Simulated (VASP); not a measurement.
Consider the following.

```
CELL_PARAMETERS angstrom
      1.59851    -2.76870     0.00000
      1.59851     2.76870     0.00000
      0.00000     0.00000     5.48751
ATOMIC_POSITIONS crystal
  Se 0.00000 0.33030 0.66667
  Se 0.66970 0.66970 0.00000
  Se 0.33030 0.00000 0.33333
```

Calculation: LDA (Ceperley-Alder, Perdew-Zunger), VASP's LDA PAW potentials (set 64) (plane waves; VASP). Settings: 500 eV cut-off, 11×11×6 Γ-centred mesh, first-order Methfessel-Paxton smearing of 0.10 eV, potentials Se.

Q: The ions, cell shape and volume at an external pressure of 30.0 GPa are relaxed. Give the cell that the relaxation ends in.

A: 
```
CELL_PARAMETERS angstrom
      1.63505    -2.83198     0.00000
      1.63505     2.83198     0.00000
      0.00000     0.00000     5.32467
ATOMIC_POSITIONS crystal
  Se 0.00000 0.33394 0.66667
  Se 0.66606 0.66606 0.00000
  Se 0.33394 0.00000 0.33333
```
Space group R-3m (166), at a tolerance of 0.03 Å.

Q: How do energy and volume change from the first to the last step?

A: The energy (σ→0) changes by -52.3 meV/atom and the volume by +1.5 %, in 11 ionic steps.

```
step  E(σ→0) (eV)  max force (eV/Å)  pressure (GPa)  volume (Å³)
----  -----------  ----------------  --------------  -----------
1        -10.9246             0.020           30.28        48.57
2        -10.9621             0.016           29.62        48.77
3        -10.9848             0.015           29.24        48.89
4        -10.9878             0.014           29.24        48.91
5        -10.9968             0.013           29.24        48.95
6        -11.0153             0.011           29.29        49.04
7        -11.0549             0.006           29.35        49.21
8        -11.1231             0.003           29.26        49.54
9        -11.1142             0.003           29.28        49.49
10       -11.0642             0.003           30.38        49.22
11       -11.0817             0.003           30.00        49.31
```

The compound is Se in the trig structure. This run relaxes it under an external pressure of 30 GPa. Symmetry was kept, so distortions that lower it aren't found.
